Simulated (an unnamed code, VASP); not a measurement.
# Cross-check of Al3GaAs4 between VASP and the unnamed code

One calculation is typed for both programs; each brings its own data sets. How far apart do they land? The cell is taken from a series of runs on this material, whose earlier steps may have relaxed, scaled, displaced or heated it; both programs get it as it stands.

Method: plane waves, with VASP 6.6.1 beside it; r2SCAN, in the unnamed code.

## Step 1: Starting point

It takes space group Amm2 (No. 38, orthorhombic). Conventional cell: a = 4.001 Å, b = 8.002 Å, c = 11.316 Å, α = 90.00°, β = 90.00°, γ = 90.00°. As has 2 Ga at 2.45 Å and 2 Al at 2.45 Å nearest. Nearest to As lie 3 Al at 2.45 Å and 1 Ga at 2.45 Å. Nearest to As lie 4 Al at 2.45 Å. Nearest to Ga lie 4 As at 2.45 Å. Nearest to Al lie 4 As at 2.45 Å. Al has 4 As at 2.45 Å nearest. Farther neighbours are not listed.

## Step 2: unnamed code: relaxation of cell and atoms, r2SCAN

The unnamed code runs on its PAW soft_1 files.

The relaxed volume is the usual yardstick between codes: in a stiff, nearly cubic crystal its relative difference is about their pressure difference at one cell divided by the bulk modulus.

input.yaml

```yaml
crystal:
  lattice:
    - [0.0, 5.65825, 5.65825]
    - [5.65825, 0.0, 5.65825]
    - [5.65825, 5.65825, 0.0]
  atoms:
    - { symbol: As, position: [0.375, 0.375, 0.375] }
    - { symbol: As, position: [0.375, 0.375, 0.875] }
    - { symbol: As, position: [0.375, 0.875, 0.375] }
    - { symbol: As, position: [0.375, 0.875, 0.875] }
    - { symbol: As, position: [0.875, 0.375, 0.375] }
    - { symbol: As, position: [0.875, 0.375, 0.875] }
    - { symbol: As, position: [0.875, 0.875, 0.375] }
    - { symbol: As, position: [0.875, 0.875, 0.875] }
    - { symbol: Ga, position: [0.5, 0.5, 0.0] }
    - { symbol: Ga, position: [0.5, 0.5, 0.5] }
    - { symbol: Al, position: [0.0, 0.0, 0.0] }
    - { symbol: Al, position: [0.0, 0.0, 0.5] }
    - { symbol: Al, position: [0.0, 0.5, 0.0] }
    - { symbol: Al, position: [1.0, 0.5, 0.5] }
    - { symbol: Al, position: [0.5, 0.0, 0.0] }
    - { symbol: Al, position: [0.5, 1.0, 0.5] }
kpoints:
  mp_grid: { grid: [4, 4, 4] }
scf:
  occupations: { method: fermi_dirac, width: 0.02 }
hamiltonian:
  xc: r2scan
  pseudopotentials: { kind: paw, paw: { folder: soft_1 } }
basis:
  ecutwfc: 600
output:
  forces: true
  stress: true
relax:
  f_tol: 0.005
  max_steps: 70
  cell: { stress_tol: 0.02, p_target: 0 }
```

Command:

```bash
> dft run input.yaml --threads 4 --pin off --max-ram 10240MiB --backend cpu --events-out ev --progress --plain --runs-dir out
```

Numbers of over 12 decimals in the logs are rounded to 6 here.

The program printed:

```text
Engine: dft, aarch64-unknown-linux-gnu
Pseudopotentials: kind: paw
Pseudopotential: As, paw, valence charge 15, recommended cutoff 500 eV (meta_gga), soft_1/As.paw
Pseudopotential: Ga, paw, valence charge 13, recommended cutoff 500 eV (meta_gga), soft_1/Ga.paw
Pseudopotential: Al, paw, valence charge 3, recommended cutoff 500 eV (meta_gga), soft_1/Al.paw
Functional definition: r2SCAN
  parameter k0 = 0.174
  parameter k1 = 0.065
  parameter a1 = 4.9479
  exchange = r2scan_x(k0 = k0, k1 = k1, a1 = a1)
  correlation = r2scan_c
Crystal: 16 atoms, lattice volume = 362.307 Å³
Basis set: ecut = 600 eV, 12039 PW (Γ), exchange–correlation on 256×256×256 points (64 copies of the dense FFT grid, shifted against one another)
Bands: 99, of which v1, the nominal top of the filled ones, is band 82 counted from 1 (81 counted from 0)
Symmetry: 8 space group operations
Space group: Amm2 (ITA 38), of the structure as read, at distance tolerance 7.1e-5 Å
k-points: 18 of 64 (time reversal used)
Non-local potential: As, projectors of the file, l = 0: 2, l = 1: 2, l = 2: 3, l = 3: 1
Non-local potential: Ga, projectors of the file, l = 0: 2, l = 1: 2, l = 2: 3, l = 3: 1
Non-local potential: Al, projectors of the file, l = 0: 2, l = 1: 2, l = 2: 1
PAW form: soft (Blöchl's): semilocal exchange-correlation on the pseudo side does not see the compensation charge
PAW frozen core: As, regenerated for the run's functional (the file was generated under x = pbe(κ = 0.804, μ = 0.219515), c = pbe(β = 0.066725))
PAW frozen core: Ga, regenerated for the run's functional (the file was generated under x = pbe(κ = 0.804, μ = 0.219515), c = pbe(β = 0.066725))
PAW frozen core: Al, regenerated for the run's functional (the file was generated under x = pbe(κ = 0.804, μ = 0.219515), c = pbe(β = 0.066725))
PAW one-centre angular grid: As, 590 points (default); XC on 160 Gauss nodes
PAW one-centre angular grid: Ga, 590 points (default); XC on 160 Gauss nodes
PAW one-centre angular grid: Al, 302 points (default); XC on 160 Gauss nodes
Initial density: superposition of atomic densities (chi_scale 0.1, normalization cell, long waves kept (reshape's long-wave potential 0.03 eV rms))
Initial wavefunctions: pseudopotential atomic-orbital guess
Functional: x = r2scan, c = r2scan; τ floored in thin density (d = 2e-4 eV/Å³)
SCF iter   1: F=—  HF=-49749.199888 eV  |F-HF|=—  |Δ(HF+E_count)|=         —  Δρ=4.30e-2  dr2=5.80e0  dr2_τ=8.22e-2  ethr=3.10e-3  ⟨swp⟩=6.3  Hψ=6810  notcnv=0  defer=22
preconditioner: auto → Resta (q_TF=auto, 2.391 Å⁻¹)  ε∞=3.3  [insulator: Δε(μ)=1.592 eV  Ē_g=11.898 eV  σ=0.020 eV  W_gap=1.00  n_scr=64 (ndim 8)  ℏωp=17.9 eV  f_vac=0.000  D(μ)=0.00/eV (n_scr^D=0)  ε∞_Penn≈3.3]
SCF iter   2: F=—  HF=-49748.947653 eV  |F-HF|=—  |Δ(HF+E_count)|=   2.52e-1  Δρ=2.43e-2  dr2=1.86e0  dr2_τ=1.21e-2  ethr=3.10e-3  ⟨swp⟩=4.0  Hψ=2975  notcnv=0  defer=186
SCF iter   3: F=—  HF=-49749.111736 eV  |F-HF|=—  |Δ(HF+E_count)|=   1.64e-1  Δρ=5.20e-3  dr2=1.17e-1  dr2_τ=1.64e-3  ethr=1.13e-3  ⟨swp⟩=2.7  Hψ=2517  notcnv=0  defer=132
automatic band count: iteration 3 solves 96 bands in place of 99: the levels show a gap, and the empty bands left out lie too high to hold charge; the band table lists the bands solved (type scf.n_extra_bands for more)
SCF iter   4: F=—  HF=-49749.029119 eV  |F-HF|=—  |Δ(HF+E_count)|=   8.26e-2  Δρ=2.36e-3  dr2=1.37e-2  dr2_τ=1.49e-4  ethr=7.11e-5  ⟨swp⟩=3.1  Hψ=3315  notcnv=0  defer=132
SCF iter   5: F=—  HF=-49749.036343 eV  |F-HF|=—  |Δ(HF+E_count)|=   7.22e-3  Δρ=7.15e-4  dr2=1.98e-3  dr2_τ=4.31e-5  ethr=8.36e-6  ⟨swp⟩=2.1  Hψ=3195  notcnv=0  defer=132
SCF iter   6: F=—  HF=-49749.033815 eV  |F-HF|=—  |Δ(HF+E_count)|=   2.53e-3  Δρ=1.89e-4  dr2=1.27e-4  dr2_τ=2.38e-6  ethr=1.20e-6  ⟨swp⟩=2.0  Hψ=3189  notcnv=0  defer=132
SCF iter   7: F=—  HF=-49749.033848 eV  |F-HF|=—  |Δ(HF+E_count)|=   3.32e-5  Δρ=6.88e-5  dr2=1.73e-5  dr2_τ=2.79e-7  ethr=7.75e-8  ⟨swp⟩=2.0  Hψ=3071  notcnv=0  defer=132
SCF iter   8: F=—  HF=-49749.033933 eV  |F-HF|=—  |Δ(HF+E_count)|=   8.53e-5  Δρ=1.33e-5  dr2=9.59e-7  dr2_τ=1.15e-8  ethr=1.06e-8  ⟨swp⟩=2.0  Hψ=2484  notcnv=0  defer=132
SCF iter   9: F=-49749.033933 eV  HF=-49749.033933 eV  |F-HF|=3.18e-8  |Δ(HF+E_count)|=   2.34e-7  Δρ=3.55e-6  dr2=5.53e-8  dr2_τ=1.14e-9  ethr=6.10e-11  ⟨swp⟩=3.0  Hψ=6618  notcnv=0
SCF 1 converged in 9 iterations: F = -49749.033933 eV  dr2 = 5.53e-8
  greatest PAW one-centre occupation: 0.999 electrons in one spin orbital (limit 2), on the As atom at site 1 (counted from 0), in its partial waves of l = 2
relax step   1: F+E_penalty+E_count = -49749.03393317 eV  Δ(F+E_penalty+E_count) = +0.000e0 eV  max|allowed force component| = 4.394e-2 eV/Å  Δτ_max = 0.0000 Å  P = +0.656 GPa  Ω = 362.307 Å³  (9 SCF iters, dr2 threshold 1.00e-7 eV, accepted)
[...]
relax step   2: F+E_penalty+E_count = -49749.04138296 eV  Δ(F+E_penalty+E_count) = -7.450e-3 eV  max|allowed force component| = 1.374e-2 eV/Å  Δτ_max = 0.0062 Å  P = +0.007 GPa  Ω = 365.399 Å³  energy of the carried Pulay correction = -1.288e-4 eV  (6 SCF iters, dr2 threshold 1.13e-6 eV, accepted)
[...]
relax step   3: F+E_penalty+E_count = -49749.04147658 eV  Δ(F+E_penalty+E_count) = -9.362e-5 eV  max|allowed force component| = 1.790e-3 eV/Å  Δτ_max = 0.0014 Å  P = -0.006 GPa  Ω = 365.460 Å³  energy of the carried Pulay correction = -1.314e-4 eV  (6 SCF iters, dr2 threshold 1.18e-8 eV, accepted)
[...]
relax step   4: F+E_penalty+E_count = -49749.04161150 eV  Δ(F+E_penalty+E_count) = -1.349e-4 eV  max|allowed force component| = 1.788e-3 eV/Å  Δτ_max = 0.0000 Å  P = -0.006 GPa  Ω = 365.460 Å³  stress off target by 8.36e-3 GPa  SCF on the basis re-selected at this cell (its energy is not comparable with the rows above)  (5 SCF iters)
basis re-selected at this cell: Δ(F+E_penalty+E_count) = -1.349e-4 eV, ΔP = +0.000 GPa vs the last step (what re-selecting the basis moved, of the pressure what is left beyond the Pulay correction that the steps carried, after the strain that the cell walked since its last selection, with what the two solves' SCF thresholds leave and, on support functions, any second-order correction that the steps lacked; it is no measure of the basis error at this ecutwfc). The dense FFT grid was sized anew with the basis: this SCF ran on 72×72×72 points, the steps before it on 64×64×64, so part of this shift can come from that change (see relax.cell in the input reference). [rest of the remark cut]
SCF converged after 5 iterations
Free energy (F): -49749.041611 eV
Harris-Foulkes:  -49749.041611 eV  (|F-HF|=1.53e-10)
Internal energy: -49749.041611 eV  (E = F + TS)
E sigma→0 (E₀):  -49749.041611 eV
Fermi energy:    7.047164 eV
--- Per-component energies (eV) ---
  E_band       = -2402.916754
  E_kinetic    = 1144.327827
  E_local      = -22658.469089  (includes V_loc(G=0)·N_el)
  E_nonlocal   = -3270.301864
  E_hartree    = 12560.925803
  E_xc         = -856.786758
  E_vxc        = -932.747936  (∫ρ·V_xc dr)
  E_paw        = -23060.743086  (= ΣΔE_a)
  E_vpaw       = -1853.401457  (= ΣTr[D̂ρ^β])
  E_aug_tail   = 0.000090  (compensation charges beyond the density's cutoff)
  E_vtau       = 45.824178  (kinetic-family band-sum trace: ∫τ·v_τ [+ j·A + Jᵃ·Aᵃ] dr)
  E_ewald      = -13594.668601
  E_core_change = -13.325934  (= ΣΔE_core)
  E_smearing   = -0.000000  (= −TS)
  E_closure    = -0.000000  (closes the sum)
  Σ components = -49749.041611   (vs F -49749.041611, Δ=0.00e0)
--- Forces (eV/Å), atoms counted from 1 ---
  atom   1  As     0.00000000    -0.00000000    -0.00008790
  atom   2  As     0.00000000    -0.00000000    -0.00008790
  atom   3  As     0.00143677    -0.00143677    -0.00019358
  atom   4  As     0.00143677    -0.00143677    -0.00019358
  atom   5  As    -0.00143677     0.00143677    -0.00019358
  atom   6  As    -0.00143677     0.00143677    -0.00019358
  atom   7  As     0.00000000     0.00000000     0.00143583
  atom   8  As     0.00000000     0.00000000     0.00143583
  atom   9  Ga     0.00000000    -0.00000000     0.00006677
  atom  10  Ga     0.00000000    -0.00000000     0.00006677
  atom  11  Al    -0.00000000    -0.00000000    -0.00156134
  atom  12  Al    -0.00000000    -0.00000000    -0.00156134
  atom  13  Al     0.00178838    -0.00178838     0.00026748
  atom  14  Al     0.00178838    -0.00178838     0.00026748
  atom  15  Al    -0.00178838     0.00178838     0.00026748
  atom  16  Al    -0.00178838     0.00178838     0.00026748
  max |Σ_I F_I| component: 2.35e-6 eV/Å
--- Stress (GPa, compression-positive) ---
       -0.005475      -0.002881      -0.000000
       -0.002881      -0.005475       0.000000
       -0.000000       0.000000      -0.005845
  P = ⅓ Tr σ = -0.0056 GPa (-0.056 kbar)
--- Relaxed structure (3 steps of the walk, 3 accepted, 1 SCFs on fresh bases) ---
  F+E_penalty+E_count = -49749.04161150 eV   max|allowed force component| = 1.788e-3 eV/Å   (the final SCF, on the basis selected at the relaxed cell)
  cell:  # Å, volume = 365.4604 Å³
    - [0.000287796, 5.675163, 5.673533]
    - [5.675163, 0.000287796, 5.673533]
    - [5.675451, 5.675451, 0]
  atoms:
    - { symbol: As, position: [0.374567, 0.374567, 0.375433] }
    - { symbol: As, position: [0.374567, 0.374567, 0.875433] }
    - { symbol: As, position: [0.374833, 0.875602, 0.374783] }
    - { symbol: As, position: [0.374833, 0.875602, 0.874783] }
    - { symbol: As, position: [0.875602, 0.374833, 0.374783] }
    - { symbol: As, position: [0.875602, 0.374833, 0.874783] }
    - { symbol: As, position: [0.875098, 0.875098, 0.374902] }
    - { symbol: As, position: [0.875098, 0.875098, 0.874902] }
    - { symbol: Ga, position: [0.500105, 0.500105, -0.000105216] }
    - { symbol: Ga, position: [0.500105, 0.500105, 0.499895] }
    - { symbol: Al, position: [-0.00019089, -0.00019089, 0.00019089] }
    - { symbol: Al, position: [-0.00019089, -0.00019089, 0.500191] }
    - { symbol: Al, position: [-0.000625908, 0.500612, 6.916222008129802e-6] }
    - { symbol: Al, position: [0.999374, 0.500612, 0.500007] }
    - { symbol: Al, position: [0.500612, -0.000625908, 6.916222008129802e-6] }
    - { symbol: Al, position: [0.500612, 0.999374, 0.500007] }
```

Together with a second run for the bands and any earlier pass of the relaxation (not shown), it took 4.5 min on 4 threads of Arm Neoverse V1, shared host.

The column dr2 measures how far the density is from self-consistency, as an energy; F and HF (Harris–Foulkes) agree once it is small.

(Continued in part 2 of 2.)

[Lines on the potential files, build, host, timing and source positions are cut from VASP's logs without a mark.]

[Logs are printed without paths, hosts, clocks, repeated set-up lines and the standing remarks that a program may print on its own settings, such as how far it seeks lower states.]

[Hosts, paths, dates, database ids (printed as entryN), source tags and the programs' standing remarks are cut or masked in the printed files.]

[VASP runs that did not converge can be left out without a line of their own.]
